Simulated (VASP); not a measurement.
# GePbO2 (alpha-NaFeO2 type (invented)) in VASP: notebook, part 2 of 2

VASP 6.6.1. Earlier steps stand in the parts before.

### Step 3. Single point, BLYP

This run uses another cell than the first one, of 15.00 Å³/atom.

INCAR reads:

```
PREC = Accurate
ENCUT = 520
EDIFF = 1E-6
ISMEAR = 0
SIGMA = 0.01
LREAL = False
LASPH = True
NELM = 60
ALGO = Normal
ISIF = 2
LWAVE = False
LCHARG = True
GGA = B5
ALDAX = 1.0
AGGAX = 1.0
AGGAC = 1.0
ALDAC = 0.0
LELF = True
LVHAR = True
NBANDS = 28
```

KPOINTS reads:

```
regular mesh
0
Gamma
  12 12 12
```

POSCAR reads:

```
GePbO2
1.0
    1.7379815688      1.0034241266      5.7337574839
   -1.7379815688      1.0034241266      5.7337574839
    0.0000000000     -2.0068482531      5.7337574839
Ge Pb O
1 1 2
Direct
    1.0000000000      0.0000000000      0.0000000000
    0.5000000000      0.5000000000      0.5000000000
    0.2597555369      0.2597555369      0.2597555369
    0.7402444631      0.7402444631      0.7402444631
```

Potentials or basis: VASP PAW PBE potentials, release 64 (Ge_d, Pb_d, O).

On the command line:

```sh
$ cat potpaw_PBE.64/Ge_d/POTCAR potpaw_PBE.64/Pb_d/POTCAR potpaw_PBE.64/O/POTCAR > POTCAR
$ mpirun -np 1 vasp_std > vasp.out
```

OUTCAR:

```text
PREC = Accurate
   ENCUT = 520
   EDIFF = 1E-6
   ISMEAR = 0
   LREAL = False
   LASPH = True
   NELM = 60
   ISIF = 2
   GGA = B5

 ion  position               nearest neighbor table
   1  0.000  0.000  0.000-   4 2.37   3 2.37   4 2.37   4 2.37   3 2.37   3 2.37   2 3.50   2 3.50
                             2 3.50   2 3.50   2 3.50   2 3.50
   2  0.500  0.500  0.500-   3 2.57   4 2.57   3 2.57   3 2.57   4 2.57   4 2.57   1 3.50   1 3.50
                             1 3.50   1 3.50   1 3.50   1 3.50
   3  0.260  0.260  0.260-   1 2.37   1 2.37   1 2.37   2 2.57   2 2.57   2 2.57
   4  0.740  0.740  0.740-   1 2.37   1 2.37   1 2.37   2 2.57   2 2.57   2 2.57

  LATTYP: Found a trigonal (rhomboedric) cell.
 ALAT       =     6.0748180874
 COS(alpha) =     0.8362980797

  Lattice vectors:

 A1 = (   1.7379815688,   1.0034241266,   5.7337574839)
 A2 = (  -1.7379815688,   1.0034241266,   5.7337574839)
 A3 = (   0.0000000000,  -2.0068482531,   5.7337574839)

Analysis of symmetry for initial positions (statically):
=====================================================================
 Subroutine PRICEL returns:
 Original cell was already a primitive cell.

 Routine SETGRP: Setting up the symmetry group for a
 trigonal (rhombohedral) supercell.

 Subroutine GETGRP returns: Found 12 space group operations
 (whereof 12 operations were pure point group operations)
 out of a pool of 12 trial point group operations.

The static configuration has the point symmetry D_3d.

Analysis of symmetry for dynamics (positions and initial velocities):
=====================================================================
 Subroutine PRICEL returns:
 Original cell was already a primitive cell.

 Routine SETGRP: Setting up the symmetry group for a
 trigonal (rhombohedral) supercell.

 Subroutine GETGRP returns: Found 12 space group operations
 (whereof 12 operations were pure point group operations)
 out of a pool of 12 trial point group operations.

The dynamic configuration has the point symmetry D_3d.

 Subroutine INISYM returns: Found 12 space group operations
 (whereof 12 operations are pure point group operations),
 and found     1 'primitive' translations

----------------------------------------------------------------------------------------

                                     Primitive cell

  volume of cell :      59.9957

  direct lattice vectors                    reciprocal lattice vectors
     1.737981569  1.003424127  5.733757484     0.287690047  0.166097926  0.058135234
    -1.737981569  1.003424127  5.733757484    -0.287690047  0.166097926  0.058135234
     0.000000000 -2.006848253  5.733757484     0.000000000 -0.332195853  0.058135234

  length of vectors
     6.074818087  6.074818087  6.074818087     0.337244407  0.337244407  0.337244407

  position of ions in fractional coordinates (direct lattice)
     0.000000000  0.000000000  0.000000000
     0.500000000  0.500000000  0.500000000
     0.259755537  0.259755537  0.259755537
     0.740244463  0.740244463  0.740244463

  ion indices of the primitive-cell ions
   primitive index   ion index
                 1           1
                 2           2
                 3           3
                 4           4

----------------------------------------------------------------------------------------

 KPOINTS: regular mesh

Automatic generation of k-mesh.
 Grid dimensions read from file:
 generate k-points for:   12   12   12

 Generating k-lattice:

  Cartesian coordinates                     Fractional coordinates (reciprocal lattice)
     0.023974171  0.013841494  0.004844603     0.083333333  0.000000000  0.000000000
    -0.023974171  0.013841494  0.004844603     0.000000000  0.083333333  0.000000000
     0.000000000 -0.027682988  0.004844603     0.000000000  0.000000000  0.083333333

  Length of vectors
     0.028103701  0.028103701  0.028103701

  Shift w.r.t. Gamma in fractional coordinates (k-lattice)
     0.000000000  0.000000000  0.000000000

 Subroutine IBZKPT returns following result:
 ===========================================

 Found    189 irreducible k-points:

 Following reciprocal coordinates:
            Coordinates               Weight
  0.000000  0.000000  0.000000      1.000000
  0.083333 -0.000000 -0.000000      6.000000
  0.166667  0.000000 -0.000000      6.000000
  0.250000 -0.000000 -0.000000      6.000000
  0.333333 -0.000000 -0.000000      6.000000
  0.416667 -0.000000 -0.000000      6.000000
[... 16 lines left out ...]
  0.500000  0.166667 -0.000000     12.000000
 -0.416667  0.166667  0.000000     12.000000
 [... further k-points ...]
   k-points           NKPTS =    189   k-points in BZ     NKDIM =    189   number of bands    NBANDS=     28
   number of dos      NEDOS =    301   number of ions     NIONS =      4
   total plane-waves  NPLWV = 110592
   dimension x,y,z NGX =    48 NGY =   48 NGZ =   48
   dimension x,y,z NGXF=    96 NGYF=   96 NGZF=   96
   ions per type =               1   1   2
   NGX,Y,Z   is equivalent  to a cutoff of  13.14, 13.14, 13.14 a.u.
   NGXF,Y,Z  is equivalent  to a cutoff of  26.27, 26.27, 26.27 a.u.
 SYSTEM =  unknown system
   PREC   = accura    normal or accurate (medium, high low for compatibility)
   ISTART =      0    job   : 0-new  1-cont  2-samecut
   ICHARG =      2    charge: 1-file 2-atom 10-const
   ISPIN  =      1    spin polarized calculation?
   LNONCOLLINEAR =      F non collinear calculations
   LSORBIT =      F    spin-orbit coupling
   LASPH  =      T    aspherical Exc in radial PAW
   ENCUT  =  520.0 eV  38.22 Ry    6.18 a.u.  11.30 11.30 11.30*2*pi/ulx,y,z
   NELM   =     60;   NELMIN=  2; NELMDL= -5     # of ELM steps
   EDIFF  = 0.1E-05   stopping-criterion for ELM
   LREAL  =      F    real-space projection
   EDIFFG = 0.1E-04   stopping-criterion for IOM
   NSW    =      0    number of steps for IOM
   IBRION =     -1    ionic relax: 0-MD 1-quasi-New 2-CG
   NFREE  =      0    steps in history (QN), initial steepest desc. (CG)
   ISIF   =      2    stress and relaxation
   ISYM   =      2    0-nonsym 1-usesym 2-fastsym
   POTIM  = 0.5000    time-step for ionic-motion
   TEBEG  =    0.0;   TEEND  =   0.0 temperature during run
   PSTRESS=    0.0 pullay stress
   NELECT =      40.0000    total number of electrons
   NUPDOWN=      -1.0000    fix difference up-down
   EMIN   =  10.00;   EMAX   =-10.00  energy-range for DOS
   EFERMI =   0.00;   METHOD = LEGACY
   ISMEAR =     0;   SIGMA  =   0.01  broadening in eV -4-tet -1-fermi 0-gaus
   EFERMI_NEDOS =   21; number of points for ismear=-14 and -15
   IALGO  =     38    algorithm
   IMIX   =      4    mixing-type and parameters
     AMIX     =   0.40;   BMIX     =  1.00
     AMIX_MAG =   1.60;   BMIX_MAG =  1.00
  volume/ion in A,a.u.               =      15.00       101.22
  Fermi-wavevector in a.u.,A,eV,Ry     =   1.430171  2.702632 27.829221  2.045390
  Thomas-Fermi vector in A             =   2.550046
   LORBIT       =      0    0 simple, 1 ext, 2 COOP (PROOUT), +10 PAW based schemes
   GGA     = B5    functional components
   LHFCALC =     F    Hartree Fock is set to
   AEXX    =    0.0000 exact exchange contribution
   IVDW    =     0    specifies the selected vdW correction
   LEPSILON=     F    determine dielectric tensor
   LRPA    =     F    only Hartree local field effects (RPA)
 non-spin polarized calculation
 Gauss-broadening in eV      SIGMA  =   0.01
  energy-cutoff  :      520.00
  volume of cell :       60.00
 maximum number of plane-waves:      1653
 NGX is ok and might be reduce to    48
   NGX = 23   NGY = 23   NGZ = 23

 number of electron      40.0000001 magnetization

 Free energy of the ion-electron system (eV)
  ---------------------------------------------------
  ext. energy  EPLUGINS =         0.00000000
  ---------------------------------------------------
  free energy    TOTEN  =       -19.25034874 eV

  energy without entropy =      -19.25034874  energy(sigma->0) =      -19.25034874

 E-fermi :   7.4666     XC(G=0): -10.5539

 val. band max:        7.3378464579   @ k =   0.0833  -0.0000  -0.0000
 cond. band min:       7.5294297171   @ k =   0.0833  -0.0000  -0.0000
 fundamental gap:      0.1915832592
 Fermi energy:         7.4666339186

 k-point     1 :       0.0000    0.0000    0.0000
  band No.  band energies     occupation
      1     -17.3258      2.00000
      2     -17.3066      2.00000
      3     -17.3066      2.00000
      4     -17.3030      2.00000
      5     -17.3030      2.00000
      6     -11.4206      2.00000
[... 20 lines left out ...]
     27      18.3113      0.00000
[... 691 lines left out ...]
      6     -10.9845      2.00000
[... 20 lines left out ...]
     27      17.7318      0.00000
     28      19.5474      0.00000

 [... further k-points ...]
[... 5 lines left out ...]
  --------------------------------------------------------------------------------------
  -------------------------------------------------------------------------------------
  Total        4.1363102      4.1363102      4.1234735      0.0000000      0.0000000      0.0000000
  in kB      110.4595840    110.4595840    110.1167827      0.0000000      0.0000000      0.0000000
  external PRESSURE =     110.3453169 kB  Pullay stress =       0.0000000 kB

 VOLUME and BASIS-vectors are now :
 -----------------------------------------------------------------------------
  energy-cutoff  :      520.00
  volume of cell :       60.00
      direct lattice vectors                 reciprocal lattice vectors
     1.737981569  1.003424127  5.733757484     0.287690047  0.166097926  0.058135234
    -1.737981569  1.003424127  5.733757484    -0.287690047  0.166097926  0.058135234
     0.000000000 -2.006848253  5.733757484     0.000000000 -0.332195853  0.058135234

 POSITION                                       TOTAL-FORCE (eV/Angst)
 -----------------------------------------------------------------------------------
      0.00000      0.00000      0.00000         0.000000      0.000000      0.000000
      0.00000      0.00000      8.60064        -0.000000     -0.000000      0.000000
      0.00000      0.00000      4.46813         0.000000     -0.000000     -0.040638
      0.00000      0.00000     12.73315         0.000000      0.000000      0.040638
 -----------------------------------------------------------------------------------
    total drift:                                0.000000      0.000000     -0.000000

  FREE ENERGIE OF THE ION-ELECTRON SYSTEM (eV)
  ---------------------------------------------------
  free  energy   TOTEN  =       -19.2503487410 eV

  energy  without entropy=      -19.2503487410  energy(sigma->0) =      -19.25034874
```

Run time: 9.2 min. Hardware: 1 thread of Intel Xeon Platinum 8488C (Sapphire Rapids), shared host; peak memory 0.54 GiB.

Results:

```
Free energy            : -19.2503 eV
Pressure               : 11.0 GPa
Largest force          : 0.041 eV/Å
Band gap on the k mesh : 0.19 eV
```

Forces on the atoms (eV/Å):
```
Ge   0.000  0.000  0.000
Pb   0.000  0.000  0.000
O    0.000  0.000 -0.041
O    0.000  0.000  0.041
```

Levels at points of the mesh, in eV from the valence-band top:
```tsv
k point	band 17	band 18	band 19	band 20	band 21	band 22	band 23	band 24
(0.00, 0.00, 0.00)	-3.10	-2.87	-2.87	-0.22	0.27	4.38	4.38	7.62
(0.50, 0.00, 0.00)	-3.82	-3.47	-2.23	-1.67	1.66	2.99	4.55	4.85
(0.50, 0.50, 0.00)	-4.28	-2.81	-2.75	-0.47	0.40	3.90	4.51	4.65
(0.50, 0.50, 0.50)	-2.92	-2.92	-2.28	-1.59	2.78	4.06	5.11	5.11
```

Caveat: the cell stands under pressure; the PAW data sets were made with another functional, which shifts forces and pressure a little; spin-orbit coupling is left out, which moves the levels of the heavy elements. A k mesh can miss the band edges.

### Step 4. Single point, PBEsol (strain xx of -0.005, then relaxed in part)

INCAR reads:

```
SYSTEM = GePbO2
PREC = Accurate
ENCUT = 520
EDIFF = 1E-6
ISMEAR = 0
SIGMA = 0.01
LREAL = .FALSE.
LASPH = .TRUE.
NELM = 60
ALGO = Normal
ISIF = 2
LWAVE = .FALSE.
LCHARG = .FALSE.
GGA = PS
NBANDS = 28
```

KPOINTS reads:

```
Automatic mesh
0
G
  9 9 9
  0 0 0
```

POSCAR reads:

```
GePbO2
1.0
    1.7292916609      1.0034241266      5.7337574839
   -1.7292916609      1.0034241266      5.7337574839
    0.0000000000     -2.0068482531      5.7337574839
Ge Pb O
1 1 2
Direct
    1.0000000000      0.0000000000      0.0000000000
    0.5000000000      0.5000000000      0.5000000000
    0.2606489505      0.2606489505      0.2592328285
    0.7393510495      0.7393510495      0.7407671715
```

On the command line:

```sh
$ cat potpaw_PBE.64/Ge_d/POTCAR potpaw_PBE.64/Pb_d/POTCAR potpaw_PBE.64/O/POTCAR > POTCAR
$ mpirun -np 1 vasp_std > vasp.out
```

Wall time 9 min (1 thread of Intel Xeon Platinum 8488C (Sapphire Rapids), shared host); peak memory 0.55 GiB.

It converged, with:

| Property | Result |
| --- | --- |
| Free energy | -22.4898 eV |
| Pressure | 0.4 GPa |
| Band gap on the k mesh | 0.10 eV (least direct gap 0.11 eV) |

Stress tensor (GPa, compression positive):
```
0.50 0.00 0.00
0.00 0.15 0.05
0.00 0.05 0.67
```

Levels at points of the mesh, in eV from the valence-band top:
```
           k point  band 17  band 18  band 19  band 20  band 21  band 22  band 23  band 24
(0.00, 0.00, 0.00)    -3.13    -2.92    -2.90    -0.42     0.39     4.39     4.45     7.77
```

Caveat: the cell differs from its parent crystal (strain xx of -0.005, then relaxed in part); the PAW data sets were made with another functional, which shifts forces and pressure a little; spin-orbit coupling is left out, which moves the levels of the heavy elements. A k mesh can miss the band edges.

### Step 5. The runs side by side

| task | level | cell | k mesh | gap on the mesh (eV) | pressure (GPa) |
| --- | --- | --- | --- | --- | --- |
| relaxation of the atoms | PBEsol | atoms relaxed from a = 6.072, b = 6.072, c = 6.075 Å, angles 33.2, 33.2, 33.1°, 4 atoms, atomic positions A | 9 × 9 × 9 | 0.10 | 0.4 |
| single point | BLYP | a = 6.075 Å, angles 33.2°, 4 atoms, atomic positions A | 12 × 12 × 12 | 0.19 | 11.0 |
| single point | PBEsol | a = 6.072, b = 6.072, c = 6.075 Å, angles 33.2, 33.2, 33.1°, 4 atoms, atomic positions B | 9 × 9 × 9 | 0.10 | 0.4 |

Alike in all rows: potentials or basis VASP PAW PBE potentials, release 64 (Ge_d, Pb_d, O); no spin polarisation; cutoff (eV) 520; smearing gaussian 0.01 eV.

Caveats: the PAW data sets were made with another functional, which shifts forces and pressure a little; spin-orbit coupling is left out, which moves the levels of the heavy elements; the cell stands under pressure (at least some runs).

Total energies depend on the potentials used, so only differences within one code and one set of settings carry meaning.
